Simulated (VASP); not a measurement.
# Ir in VASP: a series of runs, part 2 of 2

VASP 6.6.1. Earlier steps stand in the parts before.

**3. Single point, PBE, collinear spin, typed start**

This run uses another cell than the first one, of 344.88 Å³/atom, 0.813 times its volume.

The input, INCAR:

```
SYSTEM = Ir
PREC = Accurate
ENCUT = 520
EDIFF = 1E-6
ISMEAR = -1
SIGMA = 0.05
LREAL = .False.
LASPH = .True.
NELM = 150
ALGO = Normal
ISIF = 2
LWAVE = .False.
LCHARG = .False.
ISPIN = 2
MAGMOM = 0.3
LORBIT = 11
LMAXMIX = 4
GGA = PE
NBANDS = 14
```

The input, KPOINTS:

```
regular mesh
0
Gamma
  1 1 46
  0 0 0
```

The input, POSCAR:

```
Ir
1.0
   12.0000000000      0.0000000000      0.0000000000
    0.0000000000     12.0000000000      0.0000000000
    0.0000000000      0.0000000000      2.3950000000
Ir
1
Direct
    0.5000000000      0.5000000000      0.0000000000
```

Potentials or basis: VASP PAW PBE potentials, release 64 (Ir).

Run with:

```bash
cat potpaw_PBE.64/Ir/POTCAR > POTCAR
mpirun -np 1 vasp_std > vasp.out
```

OUTCAR:

```text
SYSTEM = Ir
   PREC = Accurate
   ENCUT = 520
   EDIFF = 1E-6
   ISMEAR = -1
   LREAL = .False.
   LASPH = .True.
   NELM = 150
   ISIF = 2
   ISPIN = 2
   LORBIT = 11
   GGA = PE

 ion  position               nearest neighbor table
   1  0.500  0.500  0.000-

  LATTYP: Found a simple tetragonal cell.
 ALAT       =    12.0000000000
 C/A-ratio  =     0.1995833333

  Lattice vectors:

 A1 = (  12.0000000000,   0.0000000000,   0.0000000000)
 A2 = (   0.0000000000,  12.0000000000,   0.0000000000)
 A3 = (   0.0000000000,   0.0000000000,   2.3950000000)

Analysis of symmetry for initial positions (statically):
=====================================================================
 Subroutine PRICEL returns:
 Original cell was already a primitive cell.

 Routine SETGRP: Setting up the symmetry group for a
 simple tetragonal supercell.

 Subroutine GETGRP returns: Found 16 space group operations
 (whereof 16 operations were pure point group operations)
 out of a pool of 16 trial point group operations.

The static configuration has the point symmetry D_4h.

Analysis of symmetry for dynamics (positions and initial velocities):
=====================================================================
 Subroutine PRICEL returns:
 Original cell was already a primitive cell.

 Routine SETGRP: Setting up the symmetry group for a
 simple tetragonal supercell.

 Subroutine GETGRP returns: Found 16 space group operations
 (whereof 16 operations were pure point group operations)
 out of a pool of 16 trial point group operations.

The dynamic configuration has the point symmetry D_4h.

Analysis of structural, dynamic, and magnetic symmetry:
=====================================================================
 Subroutine PRICEL returns:
 Original cell was already a primitive cell.

 Routine SETGRP: Setting up the symmetry group for a
 simple tetragonal supercell.

 Subroutine GETGRP returns: Found 16 space group operations
[... 166 lines left out ...]
      7      -2.1669      0.00000
      8      -2.1669      0.00000
      9       0.3074      0.00000
     10       1.0843      0.00000
     11       1.6233      0.00000
     12       1.6233      0.00000
     13       1.6966      0.00000
     14       1.8286      0.00000
[... 376 lines left out ...]
  band No.  band energies     occupation
      1      -8.9859      1.00000
      2      -8.9859      1.00000
      3      -5.6216      0.99982
      4      -5.6216      0.99982
      5      -4.8331      0.00077
      6      -0.3046      0.00000
      7       4.1223      0.00000
      8       4.3688      0.00000
      9       4.3688      0.00000
     10       6.5576      0.00000
     11       6.5576      0.00000
     12       6.7413      0.00000
     13       7.0543      0.00000
     14       7.3690      0.00000
 Fermi energy:        -5.1917505815

 spin component 2

 k-point     1 :       0.0000    0.0000    0.0000
  band No.  band energies     occupation
      1     -11.4017      1.00000
      2      -6.6998      1.00000
      3      -6.1367      1.00000
      4      -6.1367      1.00000
      5      -3.4053      0.00000
      6      -3.4053      0.00000
      7      -1.9908      0.00000
      8      -1.9908      0.00000
      9       0.3084      0.00000
     10       1.0651      0.00000
     11       1.6263      0.00000
     12       1.6263      0.00000
     13       1.7176      0.00000
     14       1.8492      0.00000
[... 377 lines left out ...]
      1      -8.6769      1.00000
      2      -8.6769      1.00000
      3      -4.9049      0.00322
      4      -4.9049      0.00322
      5      -4.2250      0.00000
      6      -0.2173      0.00000
      7       4.3992      0.00000
      8       4.6744      0.00000
      9       4.6744      0.00000
     10       6.5841      0.00000
     11       6.5841      0.00000
     12       6.7262      0.00000
     13       7.0645      0.00000
     14       7.3582      0.00000

------------------------ aborting loop because EDIFF is reached ----------------------------------------

  FORCE on cell =-STRESS in cart. coord.  units (eV):
  Direction    XX          YY          ZZ          XY          YZ          ZX
  --------------------------------------------------------------------------------------
  -------------------------------------------------------------------------------------
  Total       -0.0075904     -0.0075904     -4.3844907      0.0000000     -0.0000000     -0.0000000
  in kB       -0.0352621     -0.0352621    -20.3686257      0.0000000     -0.0000000     -0.0000000
  external PRESSURE =      -6.8130500 kB  Pullay stress =       0.0000000 kB

 VOLUME and BASIS-vectors are now :
 -----------------------------------------------------------------------------
  energy-cutoff  :      520.00
  volume of cell :      344.88
      direct lattice vectors                 reciprocal lattice vectors
    12.000000000  0.000000000  0.000000000     0.083333333  0.000000000  0.000000000
     0.000000000 12.000000000  0.000000000     0.000000000  0.083333333  0.000000000
     0.000000000  0.000000000  2.395000000     0.000000000  0.000000000  0.417536534

 POSITION                                       TOTAL-FORCE (eV/Angst)
 -----------------------------------------------------------------------------------
      6.00000      6.00000      0.00000         0.000000      0.000000      0.000000
 -----------------------------------------------------------------------------------
    total drift:                                0.000000     -0.000000     -0.000000

  FREE ENERGIE OF THE ION-ELECTRON SYSTEM (eV)
  ---------------------------------------------------
  free  energy   TOTEN  =        -4.9224964787 eV

  energy  without entropy=       -4.9024497318  energy(sigma->0) =       -4.91247311

 total charge

# of ion       s       p       d       tot
------------------------------------------
    1        0.728   0.227   6.916   7.872

 magnetization (x)

# of ion       s       p       d       tot
------------------------------------------
    1        0.048   0.007   0.726   0.781
```

OSZICAR:

```text
N       E                     dE             d eps       ncg     rms          rms(c)
DAV:   1     0.536182213146E+02    0.53618E+02   -0.21915E+03  1344   0.380E+02
DAV:   2     0.642876729854E+00   -0.52975E+02   -0.39182E+02  2002   0.645E+01
DAV:   3    -0.506284795712E+01   -0.57057E+01   -0.54997E+01  1860   0.314E+01
[... 14 lines left out ...]
DAV:  18    -0.492248233202E+01   -0.16220E-04   -0.52510E-07  1388   0.281E-03    0.984E-04
DAV:  19    -0.492249055661E+01   -0.82246E-05   -0.77710E-07  1424   0.343E-03    0.648E-04
DAV:  20    -0.492249293618E+01   -0.23796E-05   -0.33762E-07  1436   0.154E-03    0.438E-04
DAV:  21    -0.492249420970E+01   -0.12735E-05   -0.22956E-07  1382   0.152E-03    0.349E-04
DAV:  22    -0.492249633836E+01   -0.21287E-05   -0.32869E-07  1394   0.111E-03    0.177E-04
DAV:  23    -0.492249647875E+01   -0.14039E-06   -0.16982E-08  1492   0.430E-04
   1 F= -.49224965E+01 E0= -.49124731E+01  d E =-.200467E-01  mag=     0.8535
```

stdout:

```text
POSCAR found type information on POSCAR Ir
 POSCAR found :  1 types and       1 ions
 scaLAPACK will be used
 LDA part: xc-table for (Slater+PW92), standard interpolation
 POSCAR, INCAR and KPOINTS ok, starting setup
 FFT: planning ... GRIDC
 FFT: planning ... GRID_SOFT
 FFT: planning ... GRID
 WAVECAR not read
 entering main loop
```

Run time: 2.3 min. Hardware: 1 thread of Intel Xeon 6975P-C (Granite Rapids), shared host; peak memory 0.58 GiB.

Results:

```yaml
Free_energy: -4.9225 eV
Band_gap_on_the_k_mesh: none (metal or under the smearing width)
Net_moment: 0.85 μB per cell
Site_moments: Ir +0.78 μB
Valence_electrons_inside_the_program's_atomic_spheres: Ir 7.87
```

Levels at points of the mesh, in eV from the Fermi level:
Spin up:
```tsv
k point	band 2	band 3	band 4	band 5	band 6	band 7	band 8	band 9
(0.00, 0.00, 0.00)	-1.97	-1.59	-1.59	1.38	1.38	3.02	3.02	5.50
(0.00, 0.00, 0.50)	-3.79	-0.43	-0.43	0.36	4.89	9.31	9.56	9.56
```
Spin down:
```
           k point  band 1  band 2  band 3  band 4  band 5  band 6  band 7  band 8
(0.00, 0.00, 0.00)   -6.21   -1.51   -0.94   -0.94    1.79    1.79    3.20    3.20
(0.00, 0.00, 0.50)   -3.49   -3.49    0.29    0.29    0.97    4.97    9.59    9.87
```

Spin-orbit coupling is left out, which matters for the levels of Ir.
